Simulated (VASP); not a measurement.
Set up this calculation in VASP 6.6.1, as the native input.

```
Task                   : single point
Functional             : PBE
Potentials or basis    : VASP PAW PBE potentials, release 64 (Al, Cl)
Cutoff                 : 520 eV
k mesh                 : 8 × 8 × 4
Occupations            : fermi-dirac, width 0.05 eV
Spin                   : no spin polarisation
Further INCAR settings : ALGO = Normal; EDIFF = 1e-07; NBANDS = 18
```

The structure of AlCl lies in POSCAR:

```
AlCl
1.0
    3.9798849900      0.0000000000      0.0000000000
   -1.9899424900      3.4466815000      0.0000000000
    0.0000000000      0.0000000000      6.5285796600
Al Cl
2 2
Direct
    0.3333333300      0.6666666700      0.0000000000
    0.6666666700      0.3333333300      0.5000000000
    0.3333333300      0.6666666700      0.3849999900
    0.6666666700      0.3333333300      0.8849999900
```

The cell was built by a generator and needn't be a form met in nature.

The input as run:

INCAR

```
SYSTEM = AlCl
PREC     = Accurate       ! precision mode
ENCUT    = 520            ! plane-wave cutoff, eV
EDIFF    = 1E-7           ! SCF threshold, eV
ISMEAR   = -1             ! smearing method
SIGMA    = 0.05           ! smearing width, eV
LREAL    = .FALSE.        ! projectors in reciprocal space
LASPH    = .TRUE.         ! aspherical terms in the spheres
NELM     = 60             ! most SCF steps
ALGO     = Normal         ! electronic algorithm
ISIF     = 2              ! what is computed and relaxed
LWAVE    = .FALSE.        ! write WAVECAR
LCHARG   = .FALSE.        ! write CHGCAR
GGA      = PE             ! functional
NBANDS   = 18             ! bands
```

KPOINTS

```
regular mesh
0
G
  8 8 4
  0 0 0
```

Potentials or basis: VASP PAW PBE potentials, release 64 (Al, Cl).

Command:

```console
$ cat potpaw_PBE.64/Al/POTCAR potpaw_PBE.64/Cl/POTCAR > POTCAR
$ mpirun -np 1 vasp_std > vasp.out
```

Results of the run:

```yaml
Pressure: 18.5 GPa
Largest_force: 0.235 eV/Å
Band_gap_on_the_k_mesh: 0.12 eV, indirect (least direct gap 0.13 eV)
```

Caveat: so large a pressure means that the cell lies far from this level's equilibrium, or that cutoff or potentials fall short.

Wall time 34 s on 1 thread of Intel(R) Xeon(R) Platinum 8488C (Sapphire Rapids), with other jobs on the host, peak memory 0.2 GiB.
